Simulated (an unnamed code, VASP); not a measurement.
# Ga2AsP: VASP beside the unnamed code, part 2 of 2

Aim: how closely do two programs agree when they are given the same cell, functional and k mesh? Of the first pair: The structure shown is the start of the unnamed-code relaxation below; VASP solves that cell, so the two are compared at the walk's first step.

VASP 6.6.1 and the unnamed code.

So far: The starting structure; the unnamed code: relaxation, LDA.

**3. VASP: single point, LDA, start cell, pair 1**

Level of this step: LDA; plane waves and PAW (Ga_d, As, P) (VASP).

The same cell, functional (in two slightly different forms), mesh and smearing now go to VASP, with its own data sets.

Lines of VASP's logs that name or quote its potential files are left out.

The input, INCAR:

```
SYSTEM = Ga2AsP
PREC = Accurate
ENCUT = 400
EDIFF = 1E-06
NELM = 120
ISMEAR = -1
SIGMA = 0.02
LREAL = .FALSE.
ALGO = Normal
GGA = CA
NBANDS = 89
LORBIT = 11
LWAVE = .FALSE.
LCHARG = .FALSE.
ISIF = 2
LASPH = .TRUE.
GGA_COMPAT = .FALSE.
EFERMI = MIDGAP
KPAR = 4
```

The input, POSCAR:

```
Ga2AsP
1.0
    3.9259280000      0.0000000000      0.0000000000
    0.0000000000      3.9259280000      0.0000000000
    0.0000000000      0.0000000000     22.2084000000
Ga As P
8 4 4
Direct
    0.0000000000      0.0000000000      0.0000000000
    0.5000000000      0.5000000000      0.1298035878
    0.0000000000      0.0000000000      0.2596071757
    0.5000000000      0.5000000000      0.3894107635
    0.0000000000      0.0000000000      0.5192143513
    0.5000000000      0.5000000000      0.6394107635
    0.0000000000      0.0000000000      0.7596071757
    0.5000000000      0.5000000000      0.8798035878
    0.5000000000      0.0000000000      0.0649017939
    0.0000000000      0.5000000000      0.1947053817
    0.5000000000      0.0000000000      0.3245089696
    0.0000000000      0.5000000000      0.4543125574
    0.5000000000      0.0000000000      0.5793125574
    0.0000000000      0.5000000000      0.6995089696
    0.5000000000      0.0000000000      0.8197053817
    0.0000000000      0.5000000000      0.9399017939
```

The input, KPOINTS:

```
Automatic mesh
0
Gamma
6 6 2
0 0 0
```

PAW data sets: Ga_d, As and P (LDA family, release 64).

Run with:

```sh
$ mpirun -np 4 vasp_std
```

Numbers of over 12 decimals in the logs are rounded to 6 here.

Output:

```text
[banner, memory and clock lines left out]
running    4 mpi-ranks, on    1 nodes
 distrk:  each k-point on    1 cores,    4 groups
 distr:  one band on    1 cores,    1 groups

 POSCAR found type information on POSCAR GaAsP
 POSCAR found :  3 types and      16 ions
 LDA part: xc-table for (Slater(with rela. corr.)+CA(PZ))
 , standard interpolation
 POSCAR, INCAR and KPOINTS ok, starting setup
 FFT: planning ... GRIDC
 FFT: planning ... GRID_SOFT
 FFT: planning ... GRID
 WAVECAR not read
 entering main loop
       N       E                     dE             d eps       ncg     rms          rms(c)
DAV:   1     0.139022298753E+04    0.13902E+04   -0.52861E+04  3936   0.202E+03
DAV:   2     0.203007736219E+03   -0.11872E+04   -0.11337E+04  3768   0.596E+02
DAV:   3    -0.587605571048E+02   -0.26177E+03   -0.24689E+03  4375   0.190E+02
DAV:   4    -0.809524849156E+02   -0.22192E+02   -0.21816E+02  4195   0.546E+01
DAV:   5    -0.823000776211E+02   -0.13476E+01   -0.13425E+01  5094   0.141E+01    0.106E+01
DAV:   6    -0.804897623093E+02    0.18103E+01   -0.31465E+00  5087   0.134E+01    0.614E+00
DAV:   7    -0.801599528519E+02    0.32981E+00   -0.17122E+00  4142   0.398E+00    0.159E+00
DAV:   8    -0.801400941690E+02    0.19859E-01   -0.30364E-01  4209   0.445E+00    0.374E-01
DAV:   9    -0.801402329697E+02   -0.13880E-03   -0.46884E-02  4601   0.260E+00    0.163E-01
DAV:  10    -0.801405058273E+02   -0.27286E-03   -0.84920E-03  4684   0.121E+00    0.885E-02
DAV:  11    -0.801407835553E+02   -0.27773E-03   -0.27984E-03  4277   0.291E-01    0.562E-02
DAV:  12    -0.801408218539E+02   -0.38299E-04   -0.25896E-04  4744   0.251E-01    0.129E-02
DAV:  13    -0.801408225394E+02   -0.68549E-06   -0.97373E-05  4376   0.159E-01    0.775E-03
DAV:  14    -0.801408270623E+02   -0.45229E-05   -0.47342E-05  4800   0.289E-02    0.888E-03
DAV:  15    -0.801408271627E+02   -0.10041E-06   -0.64166E-07  2303   0.108E-02
   1 F= -.80140827E+02 E0= -.80140827E+02  d E =-.161019E-10
```

Parts of OUTCAR (step 3):

```text
ion  position               nearest neighbor table
   1  0.000  0.000  0.000-  16 2.37  16 2.37   9 2.44   9 2.44
   2  0.500  0.500  0.130-   9 2.44  10 2.44   9 2.44  10 2.44
   3  0.000  0.000  0.260-  11 2.44  11 2.44  10 2.44  10 2.44
   4  0.500  0.500  0.389-  12 2.44  12 2.44  11 2.44  11 2.44
   5  0.000  0.000  0.519-  13 2.37  13 2.37  12 2.44  12 2.44
   6  0.500  0.500  0.639-  14 2.37  14 2.37  13 2.37  13 2.37
   7  0.000  0.000  0.760-  15 2.37  15 2.37  14 2.37  14 2.37
   8  0.500  0.500  0.880-  15 2.37  16 2.37  15 2.37  16 2.37
   9  0.500  0.000  0.065-   1 2.44   2 2.44   2 2.44   1 2.44
  10  0.000  0.500  0.195-   2 2.44   2 2.44   3 2.44   3 2.44
  11  0.500  0.000  0.325-   3 2.44   3 2.44   4 2.44   4 2.44
  12  0.000  0.500  0.454-   4 2.44   5 2.44   5 2.44   4 2.44
  13  0.500  0.000  0.579-   5 2.37   6 2.37   6 2.37   5 2.37
  14  0.000  0.500  0.700-   6 2.37   6 2.37   7 2.37   7 2.37
  15  0.500  0.000  0.820-   7 2.37   7 2.37   8 2.37   8 2.37
  16  0.000  0.500  0.940-   1 2.37   8 2.37   1 2.37   8 2.37

  LATTYP: Found a simple tetragonal cell.
 ALAT       =     3.9259280000
 C/A-ratio  =     5.6568536152

 Subroutine GETGRP returns: Found  8 space group operations
 (whereof  4 operations were pure point group operations)

The static configuration has the point symmetry C_2v.
 The point group associated with its full space group is D_2d.

 Found     20 irreducible k-points:

   k-points           NKPTS =     20   k-points in BZ     NKDIM =     20   number of bands    NBANDS=     89

   dimension x,y,z NGX =    28 NGY =   28 NGZ =  150
   dimension x,y,z NGXF=    56 NGYF=   56 NGZF=  300

   ENCUT  =  400.0 eV  29.40 Ry    5.42 a.u.   6.40  6.40 36.22*2*pi/ulx,y,z

   NELECT =     144.0000    total number of electrons

 k-points in reciprocal lattice and weights: Automatic mesh
   0.00000000  0.00000000  0.00000000       0.014
   0.16666667  0.00000000  0.00000000       0.056
   0.33333333  0.00000000  0.00000000       0.056
   0.50000000  0.00000000  0.00000000       0.028
   0.16666667  0.16666667  0.00000000       0.056
   0.33333333  0.16666667  0.00000000       0.111
   0.50000000  0.16666667  0.00000000       0.056
   0.33333333  0.33333333  0.00000000       0.056
   0.50000000  0.33333333  0.00000000       0.056
[...]
0.50000000  0.33333333  0.50000000       0.056
   0.50000000  0.50000000  0.50000000       0.014

 average (electrostatic) potential at core
       1 -67.0601       2 -67.0219       3 -67.0221       4 -67.0219       5 -67.0601
       6 -67.0965       7 -67.0967       8 -67.0965       9 -53.2638      10 -53.2726
      11 -53.2726      12 -53.2638      13 -85.1825      14 -85.1699      15 -85.1699
      16 -85.1825

 E-fermi :   4.6554

 k-point     1 :       0.0000    0.0000    0.0000
  band No.  band energies     occupation
    ...
     68       3.5421      2.00000
     69       3.5421      2.00000
     70       4.1272      2.00000
     71       4.2233      2.00000
     72       4.2233      2.00000
     73       5.0874      0.00000
     74       5.3471      0.00000
     75       5.3510      0.00000
     76       5.6199      0.00000
     77       5.8284      0.00000
    ...

 k-point     2 :       0.1667    0.0000    0.0000
  band No.  band energies     occupation
    ...
     68       3.4434      2.00000
     69       3.5603      2.00000
     70       3.6377      2.00000
     71       3.6458      2.00000
     72       4.1316      2.00000
     73       5.6790      0.00000
     74       6.0001      0.00000
     75       6.0756      0.00000
     76       6.1128      0.00000
     77       6.2475      0.00000
    ...

 k-point     3 :       0.3333    0.0000    0.0000
  band No.  band energies     occupation
    ...
     68       3.0013      2.00000
     69       3.0038      2.00000
     70       3.2415      2.00000
     71       3.5040      2.00000
     72       3.8121      2.00000
     73       5.7570      0.00000
     74       5.7753      0.00000
     75       5.9918      0.00000
     76       5.9990      0.00000
     77       6.2194      0.00000
    ...

  Total       -4.8056412     -4.8056412     -5.2179638      0.0000000      0.0000000      0.0000000
  in kB      -22.4936531    -22.4936531    -24.4236019      0.0000000      0.0000000      0.0000000
  external PRESSURE =     -23.1369694 kB  Pullay stress =       0.0000000 kB

  energy-cutoff  :      400.00
  volume of cell :      342.30
      direct lattice vectors                 reciprocal lattice vectors
     3.925928000  0.000000000  0.000000000     0.254716847  0.000000000  0.000000000
     0.000000000  3.925928000  0.000000000     0.000000000  0.254716847  0.000000000
     0.000000000  0.000000000 22.208400000     0.000000000  0.000000000  0.045028007

 POSITION                                       TOTAL-FORCE (eV/Angst)
 -----------------------------------------------------------------------------------
      0.00000      0.00000      0.00000         0.000000      0.000000      0.034143
      1.96296      1.96296      2.88273         0.000000      0.000000     -0.015307
      0.00000      0.00000      5.76546         0.000000      0.000000      0.000000
      1.96296      1.96296      8.64819         0.000000      0.000000      0.015307
      0.00000      0.00000     11.53092         0.000000      0.000000     -0.034143
      1.96296      1.96296     14.20029         0.000000      0.000000      0.014361
      0.00000      0.00000     16.86966         0.000000      0.000000      0.000000
      1.96296      1.96296     19.53903         0.000000      0.000000     -0.014361
      1.96296      0.00000      1.44136         0.000000      0.000000      0.012772
      0.00000      1.96296      4.32409         0.000000      0.000000     -0.001544
      1.96296      0.00000      7.20683         0.000000      0.000000      0.001544
      0.00000      1.96296     10.08955         0.000000      0.000000     -0.012772
      1.96296      0.00000     12.86560         0.000000      0.000000     -0.009883
      0.00000      1.96296     15.53498         0.000000      0.000000      0.000408
      1.96296      0.00000     18.20434         0.000000      0.000000     -0.000408
      0.00000      1.96296     20.87371         0.000000      0.000000      0.009883
 -----------------------------------------------------------------------------------
    total drift:                                0.000000      0.000000     -0.000996

  FREE ENERGIE OF THE ION-ELECTRON SYSTEM (eV)
  ---------------------------------------------------
  free  energy   TOTEN  =       -80.1408271627 eV

  energy  without entropy=      -80.1408271627  energy(sigma->0) =      -80.14082716

 total charge
# of ion       s       p       d       tot
------------------------------------------
    1        0.884   0.832  10.001  11.717
    2        0.893   0.823   9.996  11.712
    3        0.894   0.822   9.996  11.712
    4        0.893   0.823   9.996  11.712
    5        0.884   0.832  10.001  11.717
    6        0.875   0.840  10.007  11.722
    7        0.874   0.840  10.007  11.722
    8        0.875   0.840  10.007  11.722
    9        1.215   1.610   0.032   2.857
   10        1.216   1.607   0.032   2.855
   11        1.216   1.607   0.032   2.855
   12        1.215   1.610   0.032   2.857
   13        1.027   1.499   0.000   2.526
   14        1.026   1.502   0.000   2.528
   15        1.026   1.502   0.000   2.528
   16        1.027   1.499   0.000   2.526
--------------------------------------------------
tot         16.039  19.087  80.140 115.265

[... 3 further parts left out ...]
```

The gap is read on the k-mesh alone, so it is an upper bound where the band edges lie off the mesh.

**4. Side by side**

Known differences besides the potentials themselves: the two LDA forms differ slightly; the data sets hold 184 valence electrons in the unnamed code (on its PAW soft_1 files) and 144 in VASP; the cutoff is 420 eV in the unnamed code and 400 eV in VASP; VASP's log shows a relativistic correction to its local exchange, the unnamed code's none. Total energies have different zeros and are not compared.

The largest component of a force difference here is 18 meV/Å.

**5. The unnamed code: relaxation, LDA**

This run makes the geometry at which the two programs are then compared. The cell compared in this pair holds 335.37 Å³, against 342.30 Å³ for the pair before.

The structure compared here is the end of the unnamed-code relaxation.

This is the run of step 2 again, met here at its other cell.

**6. VASP: single point, LDA, cell relaxed in part, pair 2**

The same cell, functional (in two slightly different forms), mesh and smearing now go to VASP, with its own data sets.

INCAR: that of step 3 with these lines changed.

```diff
@@ -2,3 +2,3 @@
 PREC = Accurate
-ENCUT = 400
+ENCUT = 500
 EDIFF = 1E-06
```

The input, POSCAR:

```
Ga2AsP
1.0
    3.9259275598      0.0000000000      0.0000000000
    0.0000000000      3.9259275598      0.0000000000
    0.0000000000      0.0000000000     21.7593583017
Ga As P
8 4 4
Direct
    0.0000000000      0.0000000000      0.0004492510
    0.5000000000      0.5000000000      0.1299684353
    0.0000000000      0.0000000000      0.2596071757
    0.5000000000      0.5000000000      0.3892459160
    0.0000000000      0.0000000000      0.5187651003
    0.5000000000      0.5000000000      0.6392494736
    0.0000000000      0.0000000000      0.7596071757
    0.5000000000      0.5000000000      0.8799648778
    0.5000000000      0.0000000000      0.0652453073
    0.0000000000      0.5000000000      0.1947906071
    0.5000000000      0.0000000000      0.3244237442
    0.0000000000      0.5000000000      0.4539690441
    0.5000000000      0.0000000000      0.5789822412
    0.0000000000      0.5000000000      0.6994229940
    0.5000000000      0.0000000000      0.8197913573
    0.0000000000      0.5000000000      0.9402321101
```

KPOINTS is that of step 3.

Run with:

```sh
$ mpirun -np 4 vasp_std
```

Output:

```text
[... set-up lines as in an earlier step ...]
 entering main loop
       N       E                     dE             d eps       ncg     rms          rms(c)
DAV:   1     0.152610190918E+04    0.15261E+04   -0.59778E+04  4049   0.232E+03
DAV:   2     0.265217405291E+03   -0.12609E+04   -0.12034E+04  3600   0.684E+02
DAV:   3    -0.531625334544E+02   -0.31838E+03   -0.29947E+03  4479   0.217E+02
DAV:   4    -0.805958718327E+02   -0.27433E+02   -0.26982E+02  4080   0.619E+01
[...]
DAV:  13    -0.801898189650E+02   -0.62983E-05   -0.12594E-04  4539   0.147E-01    0.823E-03
DAV:  14    -0.801898232146E+02   -0.42496E-05   -0.49334E-05  4806   0.507E-02    0.597E-03
DAV:  15    -0.801898236211E+02   -0.40650E-06   -0.52857E-06  3214   0.261E-02
   1 F= -.80189824E+02 E0= -.80189824E+02  d E =-.101875E-11
```

OUTCAR, selected parts (step 6):

```text
  Total       -2.0408280     -2.0408280      0.4854249      0.0000000      0.0000000      0.0000000
  in kB       -9.7495899     -9.7495899      2.3190065      0.0000000      0.0000000      0.0000000
  external PRESSURE =      -5.7267244 kB  Pullay stress =       0.0000000 kB

 POSITION                                       TOTAL-FORCE (eV/Angst)
 -----------------------------------------------------------------------------------
      0.00000      0.00000      0.00978         0.000000      0.000000     -0.019298
      1.96296      1.96296      2.82803         0.000000      0.000000     -0.000899
      0.00000      0.00000      5.64889         0.000000      0.000000      0.000000
      1.96296      1.96296      8.46974         0.000000      0.000000      0.000899
      0.00000      0.00000     11.28800         0.000000      0.000000      0.019298
      1.96296      1.96296     13.90966         0.000000      0.000000      0.000973
      0.00000      0.00000     16.52856         0.000000      0.000000      0.000000
      1.96296      1.96296     19.14747         0.000000      0.000000     -0.000973
      1.96296      0.00000      1.41970         0.000000      0.000000      0.000917
      0.00000      1.96296      4.23852         0.000000      0.000000     -0.000532
      1.96296      0.00000      7.05925         0.000000      0.000000      0.000532
      0.00000      1.96296      9.87808         0.000000      0.000000     -0.000917
      1.96296      0.00000     12.59828         0.000000      0.000000     -0.000730
      0.00000      1.96296     15.21900         0.000000      0.000000     -0.000158
      1.96296      0.00000     17.83813         0.000000      0.000000      0.000158
      0.00000      1.96296     20.45885         0.000000      0.000000      0.000730
 -----------------------------------------------------------------------------------
    total drift:                                0.000000      0.000000     -0.000045

  FREE ENERGIE OF THE ION-ELECTRON SYSTEM (eV)
  ---------------------------------------------------
  free  energy   TOTEN  =       -80.1898236211 eV

  energy  without entropy=      -80.1898236211  energy(sigma->0) =      -80.18982362

[... 1 part as in an earlier step ...]

[... 2 further parts left out ...]
[key lines of the parts left out:]
E-fermi :   4.9041
```

The run ends at a pressure of -0.57 GPa, with forces up to 0.019 eV/Å.

**7. Side by side**

What differs besides the data sets and the points named for the pairs above, as far as they apply: the data sets hold 184 valence electrons in the unnamed code (on its PAW soft_1 files) and 144 in VASP; the cutoff is 420 eV in the unnamed code and 500 eV in VASP; the unnamed code's pressure holds a Pulay correction, VASP's none. Total energies have different zeros and are not compared.

Compared:

```csv
quantity,unnamed code,VASP,difference
pressure (GPa),-0.80,-0.57,-0.23
gap on the k mesh (eV),0.983,0.990,-0.007
```

The largest component of a force difference here is 21 meV/Å. A gap on the mesh is an upper bound, since the band edges may lie between its points.

**8. Results**

| Quantity | Value |
| --- | --- |
| r.m.s. force difference (single point, LDA, start cell, pair 1) | 3.8 meV/Å |
| difference in gap on the k mesh (single point, LDA, cell relaxed in part, pair 2) | -0.0072 eV |

In words: The r.m.s. force difference is 3.8 meV/Å (single point, LDA, start cell, pair 1), within the 12 meV/Å picked in this series as the mark of a large difference. The data sets hold unlike numbers of valence electrons (184 in the unnamed code and 144 in VASP), so part of the differences may come from the potentials. How closely two codes agree says nothing of how well the functional describes the real material.

[Lines on the potential files, build, host, timing and source positions are cut from VASP's logs without a mark.]

[Logs are printed without paths, hosts, clocks, repeated set-up lines and the standing remarks that a program may print on its own settings, such as how far it seeks lower states.]

[Hosts, paths, dates, database ids (printed as entryN), source tags and the programs' standing remarks are cut or masked in the printed files.]

[VASP runs that did not converge can be left out without a line of their own.]
